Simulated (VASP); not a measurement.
All values below come from r2SCAN+rVV10, VASP's PBE PAW potentials (set 64) (plane waves; VASP).

The input files of a VASP run:

**POSCAR**
```
WN
1.0
  2.8472649766   0.0000000000   0.0000000000
 -1.4236324883   2.4658034026   0.0000000000
  0.0000000000   0.0000000000   2.9063698914
N W
1 1
Cart
  0.0000000000   0.0000000000   0.0000000000
 -0.0000014236   1.6438697570   1.4531849457
```

### INCAR
```
SYSTEM = WN
PREC = Accurate
ENCUT = 520
EDIFF = 1E-6
NELM = 100
ALGO = Normal
LREAL = .FALSE.
LASPH = .TRUE.
ISMEAR = 1
SIGMA = 0.1
METAGGA = R2SCAN
LUSE_VDW = .TRUE.
BPARAM = 11.95
CPARAM = 0.0093
LMIXTAU = .TRUE.
LMAXMIX = 6
LWAVE = .FALSE.
LCHARG = .FALSE.
IBRION = 2
ISIF = 3
NSW = 60
EDIFFG = -0.01
```

KPOINTS:
```
K-points
0
gamma
 13 13 11
```

POTCAR, in this order: N W_sv (PBE.64 set). Program: vasp_std.

Output of the run:

**OSZICAR**
```
       N       E                     dE             d eps       ncg     rms          rms(c)
DAV:   1     0.103463053970E+03    0.10346E+03   -0.11829E+04  3276   0.169E+03
DAV:   2    -0.629951882119E+02   -0.16646E+03   -0.16320E+03  3746   0.443E+02
DAV:   3    -0.682324917428E+02   -0.52373E+01   -0.51349E+01  3966   0.754E+01
DAV:   4    -0.683011948153E+02   -0.68703E-01   -0.66503E-01  3619   0.816E+00
DAV:   5    -0.683025153979E+02   -0.13206E-02   -0.13204E-02  3831   0.780E-01    0.311E+01
DAV:   6    -0.601976552864E+02    0.81049E+01   -0.90065E+00  3967   0.370E+01    0.810E+00
DAV:   7    -0.606142784761E+02   -0.41662E+00   -0.41738E-01  3352   0.830E+00    0.576E+00
DAV:   8    -0.602735414329E+02    0.34074E+00   -0.23269E-01  3352   0.636E+00    0.683E-01
DAV:   9    -0.605012247116E+02   -0.22768E+00   -0.13524E-01  3291   0.459E+00    0.437E-01
DAV:  10    -0.605144648997E+02   -0.13240E-01   -0.20027E-02  3802   0.129E+00    0.244E-01
DAV:  11    -0.605095381266E+02    0.49268E-02   -0.52484E-03  3517   0.739E-01    0.210E-01
DAV:  12    -0.605144196939E+02   -0.48816E-02   -0.20577E-03  3442   0.477E-01    0.341E-02
DAV:  13    -0.605144637939E+02   -0.44100E-04   -0.28221E-04  3361   0.180E-01    0.151E-02
DAV:  14    -0.605145604380E+02   -0.96644E-04   -0.31610E-05  3606   0.681E-02    0.834E-03
DAV:  15    -0.605145575951E+02    0.28429E-05   -0.26130E-06  3466   0.175E-02    0.537E-03
DAV:  16    -0.605145595224E+02   -0.19273E-05   -0.12645E-06  1688   0.128E-02    0.239E-03
DAV:  17    -0.605145564328E+02    0.30896E-05   -0.29764E-07  1658   0.603E-03    0.445E-04
DAV:  18    -0.605145569834E+02   -0.55060E-06   -0.44630E-08  1643   0.285E-03
   1 F= -.60514557E+02 E0= -.60514255E+02  d E =-.605146E+02
       N       E                     dE             d eps       ncg     rms          rms(c)
DAV:   1    -0.605192184934E+02   -0.46621E-02   -0.21880E-01  3301   0.572E+00    0.439E-01
DAV:   2    -0.605158140148E+02    0.34045E-02   -0.11036E-02  3546   0.106E+00    0.218E-01
DAV:   3    -0.605150757660E+02    0.73825E-03   -0.24220E-03  3516   0.508E-01    0.613E-02
DAV:   4    -0.605150812300E+02   -0.54640E-05   -0.26284E-04  3727   0.159E-01    0.212E-02
DAV:   5    -0.605150511807E+02    0.30049E-04   -0.10874E-04  3486   0.124E-01    0.158E-02
DAV:   6    -0.605150788797E+02   -0.27699E-04   -0.37606E-05  3311   0.798E-02    0.389E-03
DAV:   7    -0.605150742464E+02    0.46334E-05   -0.30796E-06  3321   0.207E-02    0.181E-03
DAV:   8    -0.605150758705E+02   -0.16241E-05   -0.48724E-07  1663   0.774E-03    0.130E-03
DAV:   9    -0.605150758510E+02    0.19440E-07   -0.16295E-07  1638   0.513E-03
   2 F= -.60515076E+02 E0= -.60514756E+02  d E =-.518868E-03
       N       E                     dE             d eps       ncg     rms          rms(c)
DAV:   1    -0.605154200989E+02   -0.34423E-03   -0.14139E-02  3301   0.145E+00    0.112E-01
DAV:   2    -0.605151931374E+02    0.22696E-03   -0.71890E-04  3539   0.273E-01    0.557E-02
DAV:   3    -0.605151545433E+02    0.38594E-04   -0.15319E-04  3506   0.128E-01    0.164E-02
DAV:   4    -0.605151454980E+02    0.90453E-05   -0.17604E-05  3745   0.402E-02    0.557E-03
DAV:   5    -0.605151529931E+02   -0.74951E-05   -0.69339E-06  3496   0.310E-02    0.405E-03
DAV:   6    -0.605151479461E+02    0.50471E-05   -0.23622E-06  2838   0.201E-02    0.104E-03
DAV:   7    -0.605151492218E+02   -0.12757E-05   -0.21601E-07  1638   0.558E-03    0.449E-04
DAV:   8    -0.605151486079E+02    0.61392E-06   -0.53138E-08  1638   0.262E-03
   3 F= -.60515149E+02 E0= -.60514837E+02  d E =-.591624E-03
       N       E                     dE             d eps       ncg     rms          rms(c)
DAV:   1    -0.605163083201E+02   -0.11591E-02   -0.38767E-02  3301   0.282E+00    0.471E-01
DAV:   2    -0.605152408260E+02    0.10675E-02   -0.22974E-03  3341   0.607E-01    0.132E-01
DAV:   3    -0.605150394000E+02    0.20143E-03   -0.59095E-04  3521   0.287E-01    0.443E-02
DAV:   4    -0.605150466652E+02   -0.72651E-05   -0.78849E-05  3839   0.908E-02    0.347E-02
DAV:   5    -0.605150032738E+02    0.43391E-04   -0.74981E-05  3848   0.103E-01    0.196E-02
DAV:   6    -0.605150462504E+02   -0.42977E-04   -0.30687E-05  3693   0.632E-02    0.320E-03
DAV:   7    -0.605150441789E+02    0.20715E-05   -0.18327E-06  2605   0.119E-02    0.651E-04
DAV:   8    -0.605150459564E+02   -0.17775E-05   -0.15237E-07  1638   0.472E-03    0.452E-04
DAV:   9    -0.605150455739E+02    0.38245E-06   -0.33863E-08  1638   0.203E-03
   4 F= -.60515046E+02 E0= -.60514730E+02  d E =0.103034E-03
       N       E                     dE             d eps       ncg     rms          rms(c)
DAV:   1    -0.605157956461E+02   -0.74969E-03   -0.19304E-02  3301   0.199E+00    0.335E-01
DAV:   2    -0.605152470587E+02    0.54859E-03   -0.11409E-03  3346   0.428E-01    0.931E-02
DAV:   3    -0.605151697970E+02    0.77262E-04   -0.29512E-04  3521   0.204E-01    0.320E-02
DAV:   4    -0.605151554283E+02    0.14369E-04   -0.40961E-05  3839   0.651E-02    0.245E-02
DAV:   5    -0.605151712919E+02   -0.15864E-04   -0.29578E-05  3843   0.640E-02    0.142E-02
DAV:   6    -0.605151691641E+02    0.21279E-05   -0.99239E-06  3628   0.355E-02    0.219E-03
DAV:   7    -0.605151706837E+02   -0.15196E-05   -0.67514E-07  1653   0.725E-03    0.481E-04
DAV:   8    -0.605151691697E+02    0.15140E-05   -0.13804E-07  1638   0.440E-03    0.386E-04
DAV:   9    -0.605151698119E+02   -0.64223E-06   -0.29096E-08  1638   0.188E-03
   5 F= -.60515170E+02 E0= -.60514857E+02  d E =-.212040E-04
```

File OUTCAR:
```
------------------------ aborting loop because EDIFF is reached ----------------------------------------
  FORCE on cell =-STRESS in cart. coord.  units (eV):
  Direction    XX          YY          ZZ          XY          YZ          ZX
  --------------------------------------------------------------------------------------
  Total        0.0003771      0.0003771      0.0018558      0.0000000      0.0000000      0.0000000
  in kB        0.0296042      0.0296042      0.1457100      0.0000000      0.0000000      0.0000000
  external PRESSURE =       0.0683061 kB  Pullay stress =       0.0000000 kB
  volume of cell :       20.41
      direct lattice vectors                 reciprocal lattice vectors
     2.852879343 -0.000000000  0.000000000     0.350523061  0.202374616 -0.000000000
    -1.426439672  2.470665585 -0.000000000     0.000000000  0.404749233 -0.000000000
    -0.000000000  0.000000000  2.895114032    -0.000000000  0.000000000  0.345409538
 POSITION                                       TOTAL-FORCE (eV/Angst)
 -----------------------------------------------------------------------------------
     -1.42644      2.47067     -0.00000         0.000000      0.000000      0.000000
     -0.00000      1.64711      1.44756        -0.000000     -0.000000     -0.000000
 -----------------------------------------------------------------------------------
    total drift:                                0.001354     -0.000785      0.000000
  FREE ENERGIE OF THE ION-ELECTRON SYSTEM (eV)
  ---------------------------------------------------
  free  energy   TOTEN  =       -60.5151698119 eV

  energy  without entropy=      -60.5142312624  energy(sigma->0) =      -60.51485696

 reached required accuracy - stopping structural energy minimisation
```
(Selected blocks of OUTCAR.)

### CONTCAR
```
WN
   1.00000000000000
     2.8528793434891555   -0.0000000000000000    0.0000000000000000
    -1.4264396717445778    2.4706655845938683   -0.0000000000000000
    -0.0000000000000000    0.0000000000000000    2.8951140318135247
  N               W
     1     1
Direct
     0.0000000000000000    1.0000000000000000    0.0000000000000000
     0.3333330000000032    0.6666669999999968    0.5000000000000000
```

The structure comes from a measured WN entry (P-6m2) of the Crystallography Open Database, whose conditions weren't checked. This run relaxes it. Symmetry was kept, so distortions that lower it aren't found. The start is the result of an earlier pass. The electron count is odd and the run is not spin-polarised, which forces a metal.
